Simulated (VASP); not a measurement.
Computed with PBEsol GGA, VASP's PBE PAW potentials (set 64) (plane waves; VASP 6.6.1).

VASP input:

**POSCAR**
```
FeAl
1
    4.1418810690     0.0000000000     0.0000000000
   -2.0709405345     3.5869739440     0.0000000000
    0.0000000000     0.0000000000     4.6517493553
Fe Al
2 2
Direct
  0.3333330000   0.6666670000   0.9375014112
  0.6666670000   0.3333330000   0.4375014112
  0.3333330000   0.6666670000   0.4374985888
  0.6666670000   0.3333330000   0.9374985888
```

### KPOINTS
```
k-points along high-symmetry lines
10
Line-mode
Reciprocal
  0.000000   0.000000   0.000000 ! GAMMA
  0.500000  -0.000000   0.000000 ! M

  0.500000  -0.000000   0.000000 ! M
  0.333333   0.333333   0.000000 ! K

  0.333333   0.333333   0.000000 ! K
  0.000000   0.000000   0.000000 ! GAMMA

  0.000000   0.000000   0.000000 ! GAMMA
  0.000000   0.000000   0.500000 ! A

  0.000000   0.000000   0.500000 ! A
  0.500000  -0.000000   0.500000 ! L

  0.500000  -0.000000   0.500000 ! L
  0.333333   0.333333   0.500000 ! H

  0.333333   0.333333   0.500000 ! H
  0.000000   0.000000   0.500000 ! A

  0.500000  -0.000000   0.500000 ! L
  0.500000  -0.000000   0.000000 ! M

  0.333333   0.333333   0.500000 ! H
  0.333333   0.333333   0.000000 ! K
```

INCAR:
```
SYSTEM=FeAl
PREC=Accurate; ENCUT=400; LREAL=F
LASPH=T; ICHARG=11
EDIFF=1E-7; NELM=100; ALGO=Normal
LMAXMIX=4
ISMEAR=0; SIGMA=0.05
GGA=PS
MAGMOM=2*1.9 2*-0.1
ISPIN=2
LWAVE=F; LCHARG=F; LORBIT=11
```

POTCAR, in this order: Fe Al (PBE.64 set). Program: vasp_std. Read from the step before: CHGCAR.

Output

File OUTCAR:
```
 ion  position               nearest neighbor table
   1  0.333  0.667  0.938-   3 2.33   3 2.33   4 2.39   4 2.39   4 2.39
   2  0.667  0.333  0.438-   4 2.33   4 2.33   3 2.39   3 2.39   3 2.39
   3  0.333  0.667  0.437-   1 2.33   1 2.33   2 2.39   2 2.39   2 2.39   4 3.34   4 3.34   4 3.34
                             4 3.34   4 3.34   4 3.34
   4  0.667  0.333  0.937-   2 2.33   2 2.33   1 2.39   1 2.39   1 2.39   3 3.34   3 3.34   3 3.34
                             3 3.34   3 3.34   3 3.34
  LATTYP: Found a hexagonal cell.
 ALAT       =     4.1418810690
 C/A-ratio  =     1.1231006583
 Subroutine PRICEL returns:
 Original cell was already a primitive cell.
 Subroutine GETGRP returns: Found 24 space group operations
The static configuration has the point symmetry C_3v.
 The point group associated with its full space group is D_6h.
The dynamic configuration has the point symmetry C_3v.
The overall configuration has the point symmetry C_3v.
 Subroutine INISYM returns: Found 24 space group operations
   k-points           NKPTS =     90   k-points in BZ     NKDIM =     90   number of bands    NBANDS=     17
   number of dos      NEDOS =    301   number of ions     NIONS =      4
   total plane-waves  NPLWV =  23520
   dimension x,y,z NGX =    28 NGY =   28 NGZ =   30
   dimension x,y,z NGXF=    56 NGYF=   56 NGZF=   60
   ions per type =               2   2
   PREC   = accura    normal or accurate (medium, high low for compatibility)
   ISTART =      0    job   : 0-new  1-cont  2-samecut
   ICHARG =     11    charge: 1-file 2-atom 10-const
   ISPIN  =      2    spin polarized calculation?
   LNONCOLLINEAR =      F non collinear calculations
   LSORBIT =      F    spin-orbit coupling
   INIWAV =      1    electr: 0-lowe 1-rand  2-diag
   ENCUT  =  400.0 eV  29.40 Ry    5.42 a.u.   6.75  6.75  7.59*2*pi/ulx,y,z
   NELM   =    100;   NELMIN=  2; NELMDL= -5     # of ELM steps
   EDIFF  = 0.1E-06   stopping-criterion for ELM
   LREAL  =      F    real-space projection
   NLSPLINE    = F    spline interpolate recip. space projectors
   LMAXMIX     =    4 max onsite mixed and CHGCAR
   VOSKOWN=      0    Vosko Wilk Nusair interpolation
   EDIFFG = 0.1E-05   stopping-criterion for IOM
   NSW    =      0    number of steps for IOM
   NBLOCK =      1;   KBLOCK =      1    inner block; outer block
   IBRION =     -1    ionic relax: 0-MD 1-quasi-New 2-CG
   NFREE  =      0    steps in history (QN), initial steepest desc. (CG)
   ISIF   =      2    stress and relaxation
   ISYM   =      2    0-nonsym 1-usesym 2-fastsym
   TEIN   =    0.0    initial temperature
   TEBEG  =    0.0;   TEEND  =   0.0 temperature during run
   SMASS  =  -3.00    Nose mass-parameter (am)
   PSTRESS=    0.0 pullay stress
   NELECT =      22.0000    total number of electrons
   EFERMI =   0.00;   METHOD = LEGACY
   ISMEAR =     0;   SIGMA  =   0.05  broadening in eV -4-tet -1-fermi 0-gaus
   IALGO  =     38    algorithm
   LDIAG  =      T    sub-space diagonalisation (order eigenvalues)
   IMIX   =      4    mixing-type and parameters
     AMIX     =   0.40;   BMIX     =  1.00
     AMIX_MAG =   1.60;   BMIX_MAG =  1.00
     AMIN     =   0.10
   GGA     = PS    functional components
   VOSKOWN =     0    Vosko Wilk Nusair interpolation
   LHFCALC =     F    Hartree Fock is set to
   LHFONE  =     F    Hartree Fock one center treatment
   AEXX    =    0.0000 exact exchange contribution
   IVDW    =     0    specifies the selected vdW correction
   LEPSILON=     F    determine dielectric tensor
   LRPA    =     F    only Hartree local field effects (RPA)
  energy-cutoff  :      400.00
  volume of cell :       69.11
      direct lattice vectors                 reciprocal lattice vectors
     4.141881069  0.000000000  0.000000000     0.241436194  0.139393262  0.000000000
    -2.070940535  3.586973944  0.000000000     0.000000000  0.278786525  0.000000000
     0.000000000  0.000000000  4.651749355     0.000000000  0.000000000  0.214972889
 k-point     1 :   0.0000 0.0000 0.0000  plane waves:    1263
 k-point     2 :   0.0556 0.0000 0.0000  plane waves:    1265
 k-point     3 :   0.1111 0.0000 0.0000  plane waves:    1261
...
```

OSZICAR:
```
       N       E                     dE             d eps       ncg     rms          rms(c)
DAV:   1     0.961493827536E+02    0.96149E+02   -0.77172E+03  6120   0.102E+03
DAV:   2    -0.195517962018E+02   -0.11570E+03   -0.10898E+03  6120   0.244E+02
DAV:   3    -0.233348010099E+02   -0.37830E+01   -0.36891E+01  7662   0.549E+01
DAV:   4    -0.234150531350E+02   -0.80252E-01   -0.79930E-01  7472   0.752E+00
DAV:   5    -0.234176674441E+02   -0.26143E-02   -0.26136E-02  7983   0.131E+00
DAV:   6    -0.234178039687E+02   -0.13652E-03   -0.13652E-03  8232   0.274E-01
DAV:   7    -0.234178090374E+02   -0.50687E-05   -0.50689E-05  8253   0.426E-02
DAV:   8    -0.234178093097E+02   -0.27230E-06   -0.27208E-06  6829   0.811E-03
DAV:   9    -0.234178093126E+02   -0.29761E-08   -0.33767E-08  5231   0.121E-03
   1 F= -.23417809E+02 E0= -.23416626E+02  d E =-.236707E-02  mag=     3.4543
```

**OUTCAR**
```



 magnetization (x)

# of ion       s       p       d       tot
------------------------------------------
    1        0.035  -0.025   1.954   1.964
    2        0.035  -0.025   1.954   1.964
    3       -0.018  -0.057   0.000  -0.075
    4       -0.018  -0.057   0.000  -0.075
--------------------------------------------------
tot          0.035  -0.164   3.908   3.778
```
(Selected blocks of OUTCAR.)

File OUTCAR:
```
 val. band max:        4.1913329802   @ k =   0.2222   0.2222   0.5000

 cond. band min:       4.2148894000   @ k =   0.3333   0.3333   0.2778



 spin component 1

 k-point     1 :       0.0000    0.0000    0.0000
  band No.  band energies     occupation
      1      -4.0599      1.00000
      2       0.2947      1.00000
      3       1.8222      1.00000
      4       1.8222      1.00000
      5       1.8955      1.00000
      6       1.8955      1.00000
      7       2.0106      1.00000
      8       2.0106      1.00000
      9       2.4805      1.00000
     10       2.6896      1.00000
     11       2.8810      1.00000
     12       2.8810      1.00000
     13       5.6071      0.00000
     14       6.8293      0.00000
     15       6.8294      0.00000
     16       9.8009      0.00000
     17       9.8169      0.00000

 k-point     2 :       0.0556    0.0000    0.0000
  band No.  band energies     occupation
      1      -4.0267      1.00000
      2       0.2966      1.00000
      3       1.8211      1.00000
      4       1.8297      1.00000
      5       1.8807      1.00000
      6       1.9100      1.00000
      7       2.0020      1.00000
      8       2.0031      1.00000
      9       2.3998      1.00000
     10       2.6971      1.00000
     11       2.8870      1.00000
     12       2.9992      1.00000
     13       5.5824      0.00000
     14       6.5916      0.00000
     15       6.7062      0.00000
     16       9.6847      0.00000
     17       9.9716      0.00000

 k-point     3 :       0.1111    0.0000    0.0000
  band No.  band energies     occupation
      1      -3.9274      1.00000
      2       0.2974      1.00000
      3       1.8056      1.00000
      4       1.8524      1.00000
      5       1.8549      1.00000
      6       1.9520      1.00000
      7       1.9753      1.00000
      8       1.9778      1.00000
      9       2.2753      1.00000
     10       2.7164      1.00000
...
```

The density is held fixed in this step and the k-points lie only along lines, so its total energy and stress have no physical meaning, and the moments printed here are sums over the path, not over the whole Brillouin zone. The cell is a metal: the "val. band max" and "cond. band min" lines give only the levels next to the Fermi level on this path, not the edges of a gap.

The structure was generated: FeAl was put into the wurtzite type (P6_3mc), which need not be its known phase. It was relaxed first, which changed the volume by -31 %. The relaxed cell has space group P6_3/mmc.
